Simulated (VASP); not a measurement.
All values below come from PBE GGA, VASP's PBE PAW potentials (set 64) (plane waves; VASP).

The input files of a VASP run:

INCAR:
```
! general
SYSTEM =Ge(111) with 2 H
PREC   =Normal
ENCUT  =450   ! plane-wave cut-off (eV)
LREAL  =Auto
LASPH  =T   ! aspherical one-centre terms
SYMPREC=1E-4

! electronic loop
EDIFF  =1E-6
NELM   =100
NELMIN =4
ALGO   =Normal   ! blocked Davidson
LMAXMIX=4   ! l cut-off of mixed one-centre charges

! smearing
ISMEAR =0
SIGMA  =0.05

! functional
GGA    =PE   ! PBE

! output
LWAVE  =F
LCHARG =F
LORBIT =11
LVHAR  =T

! other
LDIPOL =T
IDIPOL =3
DIPOL  =0.5 0.5 0.5
```

POSCAR:
```
Ge(111) with 2 H
1.0
  8.1458700000   0.0000000000   0.0000000000
 -4.0729350000   7.0545300000   0.0000000000
  0.0000000000   0.0000000000  28.9679970000
Ge H
32 6
Cart
  0.0029337941   0.0016938272   9.0977029179
 -0.0011975801   2.3508138729   9.9004202425
  0.0031870097   2.3533453183  12.3896778280
  2.0465889663   1.1816033340  13.2287732154
  2.0404368774   1.1780514240  15.7267735278
  0.0025510352   0.0014728412  16.5754226764
  4.0200456166   7.0239943018  19.0744045173
 -0.0097752607   2.3458615483  19.8139451143
 -2.0335337059   3.5289588272   9.0977029179
 -2.0376650801   5.8780788729   9.9004202425
 -2.0332804903   5.8806103183  12.3896778280
  0.0101214663   4.7088683340  13.2287732154
  0.0039693774   4.7053164240  15.7267735278
 -2.0339164648   3.5287378412  16.5754226764
  6.0565131166   3.4967293018  19.0744045173
 -2.0462427607   5.8731265483  19.8139451143
  4.0731785929   0.0001406384   9.1126133601
  4.0767508794   2.3537083959   9.9007271613
  4.0839648367   2.3578733749  12.3910480954
  6.1164875391   1.1798502515  13.2311080417
  6.1269940964   1.1859162154  15.7245670760
  4.0968333897   0.0137977415  16.5539073398
  4.0836500680   0.0061863466  19.0764469060
  4.0375437156   2.3310721304  19.9636968665
  2.0367110929   3.5274056384   9.1126133601
  2.0402833794   5.8809733959   9.9007271613
  2.0474973367   5.8851383749  12.3910480954
  4.0800200391   4.7071152515  13.2311080417
  4.0905265964   4.7131812154  15.7245670760
  2.0603658897   3.5410627415  16.5539073398
  2.0471825680   3.5334513466  19.0764469060
  2.0010762156   5.8583371304  19.9636968665
  4.0728907492   7.0545044527   7.5269850546
  6.1093582492   3.5272394527   7.5269850546
  4.0742195051   0.0007416103   7.5436712784
  2.0377520051   3.5280066103   7.5436712784
 -2.0355841138   5.8792803207  21.3800700090
  0.0008833862   2.3520153207  21.3800700090
```

KPOINTS:
```
kpoints
0
Gamma
 4 4 1
0 0 0
```

POTCAR, in this order: Ge H (PBE.64 set). Program: vasp_std. Read from the step before: WAVECAR.

The run wrote:

**OUTCAR**
```
 ion  position               nearest neighbor table
   1  0.000  0.000  0.314-  33 1.57   2 2.48  10 2.48  26 2.48
   2  0.166  0.333  0.342-  25 2.48   1 2.48   9 2.48   3 2.49
   3  0.167  0.334  0.428-   2 2.49  20 2.49   4 2.50  12 2.50
   4  0.335  0.167  0.457-  19 2.50   5 2.50   3 2.50  11 2.50
   5  0.334  0.167  0.543-   4 2.50   6 2.50  30 2.50  22 2.50
   6  0.000  0.000  0.572-  29 2.49  21 2.49   7 2.50   5 2.50
   7  0.991  0.996  0.658-   8 2.49  16 2.49  32 2.50   6 2.50
   8  0.165  0.333  0.684-  38 1.57  31 2.49   7 2.49  15 2.49
   9  0.000  0.500  0.314-  34 1.57  10 2.48   2 2.48  18 2.48
  10  0.166  0.833  0.342-  17 2.48   9 2.48   1 2.48  11 2.49
  11  0.167  0.834  0.428-  10 2.49  28 2.49  12 2.50   4 2.50
  12  0.335  0.667  0.457-  27 2.50  13 2.50  11 2.50   3 2.50
  13  0.334  0.667  0.543-  12 2.50  14 2.50  22 2.50  30 2.50
  14  0.000  0.500  0.572-  21 2.49  29 2.49  15 2.50  13 2.50
  15  0.991  0.496  0.658-  16 2.49   8 2.49  24 2.50  14 2.50
  16  0.165  0.833  0.684-  37 1.57  23 2.49  15 2.49   7 2.49
  17  0.500  0.000  0.315-  35 1.57  10 2.48  18 2.48  26 2.48
  18  0.667  0.334  0.342-  17 2.48  25 2.48   9 2.48  19 2.49
  19  0.668  0.334  0.428-  18 2.49  20 2.49  28 2.49   4 2.50
  20  0.834  0.167  0.457-   3 2.49  21 2.49  19 2.49  27 2.49
  21  0.836  0.168  0.543-  22 2.49  14 2.49   6 2.49  20 2.49
  22  0.504  0.002  0.571-  21 2.49  13 2.50   5 2.50  23 2.52
  23  0.502  0.001  0.659-  16 2.49  24 2.49  32 2.49  22 2.52
  24  0.661  0.330  0.689-  23 2.49  31 2.49  15 2.50
  25  0.500  0.500  0.315-  36 1.57   2 2.48  26 2.48  18 2.48
  26  0.667  0.834  0.342-  25 2.48  17 2.48   1 2.48  27 2.49
  27  0.668  0.834  0.428-  26 2.49  28 2.49  20 2.49  12 2.50
  28  0.834  0.667  0.457-  11 2.49  29 2.49  27 2.49  19 2.49
  29  0.836  0.668  0.543-  30 2.49   6 2.49  14 2.49  28 2.49
  30  0.504  0.502  0.571-  29 2.49   5 2.50  13 2.50  31 2.52
  31  0.502  0.501  0.659-   8 2.49  32 2.49  24 2.49  30 2.52
  32  0.661  0.830  0.689-  31 2.49  23 2.49   7 2.50
  33  1.000  1.000  0.260-   1 1.57
  34  1.000  0.500  0.260-   9 1.57
  35  0.500  0.000  0.260-  17 1.57
  36  0.500  0.500  0.260-  25 1.57
  37  0.167  0.833  0.738-  16 1.57
  38  0.167  0.333  0.738-   8 1.57
  LATTYP: Found a hexagonal cell.
 ALAT       =     8.1458700000
 C/A-ratio  =     3.5561575375
 Subroutine PRICEL returns following result:
  LATTYP: Found a simple orthorhombic cell.
 ALAT       =     4.0729348459
 B/A-ratio  =     1.7320508513
 C/A-ratio  =     7.1123153441
 Subroutine GETGRP returns: Found  2 space group operations
The static configuration has the point symmetry C_1h.
The dynamic configuration has the point symmetry C_1h.
 Subroutine INISYM returns: Found  2 space group operations
 Subroutine IBZKPT returns following result:
 Found      7 irreducible k-points:

 Following reciprocal coordinates:
            Coordinates               Weight
  0.000000  0.000000  0.000000      1.000000
  0.250000  0.000000  0.000000      2.000000
  0.000000  0.250000  0.000000      4.000000
  0.500000  0.000000  0.000000      1.000000
  0.000000  0.500000  0.000000      2.000000
  0.250000  0.250000  0.000000      4.000000
 -0.250000  0.500000  0.000000      2.000000
   k-points           NKPTS =      7   k-points in BZ     NKDIM =      7   number of bands    NBANDS=     87
   number of dos      NEDOS =    301   number of ions     NIONS =     38
   total plane-waves  NPLWV = 264600
   dimension x,y,z NGX =    42 NGY =   42 NGZ =  150
   dimension x,y,z NGXF=    84 NGYF=   84 NGZF=  300
   ions per type =              32   6
   PREC   = normal    normal or accurate (medium, high low for compatibility)
   ISTART =      1    job   : 0-new  1-cont  2-samecut
   ICHARG =      0    charge: 1-file 2-atom 10-const
   ISPIN  =      1    spin polarized calculation?
   LNONCOLLINEAR =      F non collinear calculations
   LSORBIT =      F    spin-orbit coupling
...
```

**OSZICAR**
```
       N       E                     dE             d eps       ncg     rms          rms(c)
DAV:   1    -0.160456243834E+03   -0.16046E+03   -0.12244E-04  1717   0.555E-02    0.111E-02
DAV:   2    -0.160456267089E+03   -0.23255E-04   -0.54749E-04  1692   0.116E-01    0.161E-02
DAV:   3    -0.160456205949E+03    0.61140E-04   -0.16621E-04  1549   0.634E-02    0.145E-03
DAV:   4    -0.160456206174E+03   -0.22502E-06   -0.54163E-06  1316   0.582E-03
   1 F= -.16045621E+03 E0= -.16045118E+03  d E =-.100461E-01
```

File OUTCAR:
```
------------------------ aborting loop because EDIFF is reached ----------------------------------------
  FORCE on cell =-STRESS in cart. coord.  units (eV):
  Direction    XX          YY          ZZ          XY          YZ          ZX
  --------------------------------------------------------------------------------------
  Total        2.3051570      2.1432347      0.4840939      0.1402286     -0.3061027     -0.5301855
  in kB        2.2186411      2.0627961      0.4659252      0.1349656     -0.2946142     -0.5102869
  external PRESSURE =       1.5824541 kB  Pullay stress =       0.0000000 kB
  volume of cell :     1664.65
      direct lattice vectors                 reciprocal lattice vectors
     8.145870000  0.000000000  0.000000000     0.122761596  0.070876444  0.000000000
    -4.072935000  7.054530000  0.000000000     0.000000000  0.141752888  0.000000000
     0.000000000  0.000000000 28.967997000     0.000000000  0.000000000  0.034520854
 POSITION                                       TOTAL-FORCE (eV/Angst)
 -----------------------------------------------------------------------------------
      0.00293      0.00169      9.09770        -0.016500     -0.009526      0.004118
     -0.00120      2.35081      9.90042         0.018646      0.010765     -0.005045
      0.00319      2.35335     12.38968         0.013754      0.007941      0.004937
      2.04659      1.18160     13.22877         0.001872      0.001081      0.001922
      2.04044      1.17805     15.72677         0.007166      0.004137      0.023530
      0.00255      0.00147     16.57542         0.005261      0.003037     -0.015603
      4.02005      7.02399     19.07440         0.002420      0.001397     -0.000619
     -0.00978      2.34586     19.81395        -0.005125     -0.002959     -0.019237
     -2.03353      3.52896      9.09770        -0.016500     -0.009526      0.004118
     -2.03767      5.87808      9.90042         0.018646      0.010765     -0.005045
     -2.03328      5.88061     12.38968         0.013754      0.007941      0.004937
      0.01012      4.70887     13.22877         0.001872      0.001081      0.001922
      0.00397      4.70532     15.72677         0.007166      0.004137      0.023530
     -2.03392      3.52874     16.57542         0.005261      0.003037     -0.015603
      6.05651      3.49673     19.07440         0.002420      0.001397     -0.000619
     -2.04624      5.87313     19.81395        -0.005125     -0.002959     -0.019237
      4.07318      0.00014      9.11261        -0.002071     -0.001196      0.006657
      4.07675      2.35371      9.90073         0.003674      0.002121     -0.009901
      4.08396      2.35787     12.39105         0.004899      0.002829     -0.008025
      6.11649      1.17985     13.23111         0.010119      0.005842     -0.003334
      6.12699      1.18592     15.72457         0.000309      0.000178     -0.003028
      4.09683      0.01380     16.55391         0.002627      0.001517      0.009469
      4.08365      0.00619     19.07645        -0.017409     -0.010051     -0.009876
      4.03754      2.33107     19.96370        -0.021701     -0.012529      0.014689
      2.03671      3.52741      9.11261        -0.002071     -0.001196      0.006657
      2.04028      5.88097      9.90073         0.003674      0.002121     -0.009901
      2.04750      5.88514     12.39105         0.004899      0.002829     -0.008025
      4.08002      4.70712     13.23111         0.010119      0.005842     -0.003334
      4.09053      4.71318     15.72457         0.000309      0.000178     -0.003028
      2.06037      3.54106     16.55391         0.002627      0.001517      0.009469
      2.04718      3.53345     19.07645        -0.017409     -0.010051     -0.009876
      2.00108      5.85834     19.96370        -0.021701     -0.012529      0.014689
      4.07289      7.05450      7.52699         0.000654      0.000377      0.003454
      6.10936      3.52724      7.52699         0.000654      0.000377      0.003454
      4.07422      0.00074      7.54367         0.000350      0.000202     -0.013095
      2.03775      3.52801      7.54367         0.000350      0.000202     -0.013095
     -2.03558      5.87928     21.38007        -0.008943     -0.005163      0.018988
      0.00088      2.35202     21.38007        -0.008943     -0.005163      0.018988
 -----------------------------------------------------------------------------------
    total drift:                                0.146940      0.087084      0.132062
  FREE ENERGIE OF THE ION-ELECTRON SYSTEM (eV)
  ---------------------------------------------------
  free  energy   TOTEN  =      -160.4562061736 eV

  energy  without entropy=     -160.4461600885  energy(sigma->0) =     -160.45118313

 total charge

# of ion       s       p       d       tot
------------------------------------------
    1        1.113   1.279   0.067   2.459
    2        1.126   1.231   0.054   2.411
    3        1.134   1.208   0.054   2.397
    4        1.139   1.197   0.054   2.390
    5        1.144   1.195   0.053   2.391
    6        1.140   1.198   0.054   2.392
    7        1.134   1.210   0.054   2.398
    8        1.111   1.278   0.067   2.455
    9        1.113   1.279   0.067   2.459
   10        1.126   1.231   0.054   2.411
   11        1.134   1.208   0.054   2.397
   12        1.139   1.197   0.054   2.390
   13        1.144   1.195   0.053   2.391
   14        1.140   1.198   0.054   2.392
   15        1.134   1.210   0.054   2.398
   16        1.111   1.278   0.067   2.455
   17        1.111   1.282   0.067   2.461
   18        1.125   1.231   0.054   2.410
   19        1.132   1.212   0.054   2.398
   20        1.135   1.206   0.055   2.396
   21        1.134   1.210   0.054   2.399
   22        1.147   1.174   0.054   2.375
   23        1.139   1.197   0.054   2.389
   24        1.202   1.081   0.040   2.323
   25        1.111   1.282   0.067   2.461
   26        1.125   1.231   0.054   2.410
   27        1.132   1.212   0.054   2.398
   28        1.135   1.206   0.055   2.396
   29        1.134   1.210   0.054   2.399
   30        1.147   1.174   0.054   2.375
   31        1.139   1.197   0.054   2.389
   32        1.202   1.081   0.040   2.323
   33        0.527   0.011   0.000   0.538
   34        0.527   0.011   0.000   0.538
   35        0.528   0.011   0.000   0.539
   36        0.528   0.011   0.000   0.539
   37        0.529   0.011   0.000   0.540
   38        0.529   0.011   0.000   0.540
--------------------------------------------------
tot         39.499  38.844   1.780  80.122
```
(Selected blocks of OUTCAR.)

The cell is a thin slab with vacuum, built from Ge (diamond). Four H atoms saturate the bottom face; the "2 H" of the title sit on the top face, where two Ge atoms (24 and 32) keep dangling bonds. The run is spin-unpolarised, so a magnetic order of these dangling bonds, which could lie lower in energy, was not tried.
